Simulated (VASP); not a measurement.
Method: rev-vdW-DF2, VASP's PBE PAW potentials (set 64) (plane waves; VASP).

VASP ran on this input.

File KPOINTS:
```
Regular mesh
0
G
5 5 8
```

**INCAR**
```
ALGO = Normal
NEDOS = 601   ! DOS grid
EDIFF = 1E-7   ! SCF stop (eV)
SYSTEM = ZnF2
LUSE_VDW = .TRUE.
LMAXMIX = 4   ! l cut-off of mixed one-centre charges
NELM = 100   ! most electronic steps
PARAM1 = 0.1234568
LEFG = .TRUE.
PREC = Accurate
LWAVE = .FALSE.
ISIF = 2   ! forces and stress, cell fixed
LCHARG = .TRUE.
LASPH = .TRUE.
ZAB_VDW = -1.8867
LORBIT = 11
LREAL = .FALSE.   ! projection in real space or not
PARAM2 = 0.7114
AGGAC = 0.0
GGA = MK
ISMEAR = -5   ! tetrahedra, Bloechl
ENCUT = 520   ! plane-wave cut-off (eV)
```

**POSCAR**
```
ZnF2
1
    4.7449911061     0.0000000000     0.0000000000
    0.0000000000     4.7449911061     0.0000000000
    0.0000000000     0.0000000000     3.1678250656
Zn F
2 4
Direct
  0.0000000000   0.0000000000   0.0000000000
  0.5000000000   0.5000000000   0.5000000000
  0.3030216858   0.3030216858   0.0000000000
  0.8030216858   0.1969783142   0.5000000000
  0.1969783142   0.8030216858   0.5000000000
  0.6969783142   0.6969783142   0.0000000000
```

POTCAR, in this order: Zn F (PBE.64 set). Program: vasp_std.

The run wrote:

File OSZICAR:
```
       N       E                     dE             d eps       ncg     rms          rms(c)
DAV:   1     0.615166722041E+03    0.61517E+03   -0.27558E+04  1868   0.229E+03
DAV:   2     0.536466265679E+02   -0.56152E+03   -0.54013E+03  2097   0.538E+02
DAV:   3    -0.127014569359E+02   -0.66348E+02   -0.65967E+02  2168   0.195E+02
DAV:   4    -0.141745507009E+02   -0.14731E+01   -0.14714E+01  2147   0.316E+01
DAV:   5    -0.141885762770E+02   -0.14026E-01   -0.14025E-01  2147   0.297E+00    0.141E+01
DAV:   6    -0.113485923105E+02    0.28400E+01   -0.86508E+00  2995   0.483E+01    0.852E+00
DAV:   7    -0.114685910101E+02   -0.12000E+00   -0.22912E+00  1867   0.108E+01    0.535E+00
DAV:   8    -0.114945810249E+02   -0.25990E-01   -0.79243E-01  2956   0.187E+01    0.202E+00
DAV:   9    -0.114216704772E+02    0.72911E-01   -0.27334E-01  3305   0.160E+01    0.223E-01
DAV:  10    -0.114272036837E+02   -0.55332E-02   -0.61776E-02  2520   0.254E+00    0.249E-01
DAV:  11    -0.114264669050E+02    0.73678E-03   -0.47864E-03  2879   0.146E+00    0.681E-02
DAV:  12    -0.114265806238E+02   -0.11372E-03   -0.12544E-03  1965   0.255E-01    0.301E-02
DAV:  13    -0.114265614449E+02    0.19179E-04   -0.62868E-05  2519   0.169E-01    0.656E-03
DAV:  14    -0.114265616704E+02   -0.22554E-06   -0.88524E-06  2232   0.101E-01    0.589E-03
DAV:  15    -0.114265612424E+02    0.42805E-06   -0.57359E-06  2827   0.621E-02    0.133E-03
DAV:  16    -0.114265612800E+02   -0.37607E-07   -0.46818E-07  2005   0.491E-03
   1 F= -.11426561E+02 E0= -.11426561E+02  d E =0.000000E+00
```

File OUTCAR:
```
------------------------ aborting loop because EDIFF is reached ----------------------------------------
  FORCE on cell =-STRESS in cart. coord.  units (eV):
  Direction    XX          YY          ZZ          XY          YZ          ZX
  --------------------------------------------------------------------------------------
  Total        0.0219747      0.0219747      0.0759266      0.0000000      0.0000000      0.0000000
  in kB        0.4936300      0.4936300      1.7055813      0.0000000      0.0000000      0.0000000
  external PRESSURE =       0.8976138 kB  Pullay stress =       0.0000000 kB
  volume of cell :       71.32
      direct lattice vectors                 reciprocal lattice vectors
     4.744991106  0.000000000  0.000000000     0.210748551  0.000000000  0.000000000
     0.000000000  4.744991106  0.000000000     0.000000000  0.210748551  0.000000000
     0.000000000  0.000000000  3.167825066     0.000000000  0.000000000  0.315673997
 POSITION                                       TOTAL-FORCE (eV/Angst)
 -----------------------------------------------------------------------------------
      0.00000      0.00000      0.00000        -0.000000      0.000000      0.000000
      2.37250      2.37250      1.58391        -0.000000      0.000000      0.000000
      1.43784      1.43784      0.00000         0.011961      0.011961     -0.000000
      3.81033      0.93466      1.58391         0.011961     -0.011961      0.000000
      0.93466      3.81033      1.58391        -0.011961      0.011961     -0.000000
      3.30716      3.30716      0.00000        -0.011961     -0.011961      0.000000
 -----------------------------------------------------------------------------------
    total drift:                                0.000000      0.000000      0.000000
  FREE ENERGIE OF THE ION-ELECTRON SYSTEM (eV)
  ---------------------------------------------------
  free  energy   TOTEN  =       -11.4265612800 eV

  energy  without entropy=      -11.4265612800  energy(sigma->0) =      -11.42656128

 total charge

# of ion       s       p       d       tot
------------------------------------------
    1        0.329   0.340   9.940  10.609
    2        0.329   0.340   9.940  10.609
    3        1.730   4.351   0.000   6.081
    4        1.730   4.351   0.000   6.081
    5        1.730   4.351   0.000   6.081
    6        1.730   4.351   0.000   6.081
--------------------------------------------------
tot          7.578  18.083  19.879  45.540

 Electric field gradients after diagonalization (V/A^2)
 (convention: |V_zz| > |V_xx| > |V_yy|)
----------------------------------------------------------------------
 ion       V_xx      V_yy      V_zz     asymmetry (V_yy - V_xx)/ V_zz
----------------------------------------------------------------------
   1     -11.824   -10.619    22.443       0.054
   2     -11.824   -10.619    22.443       0.054
   3      63.518    26.730   -90.247       0.408
   4      63.518    26.730   -90.247       0.408
   5      63.518    26.730   -90.247       0.408
   6      63.518    26.730   -90.247       0.408
```
(Selected blocks of OUTCAR.)

The compound is ZnF2 in the rutile structure. It was relaxed first.
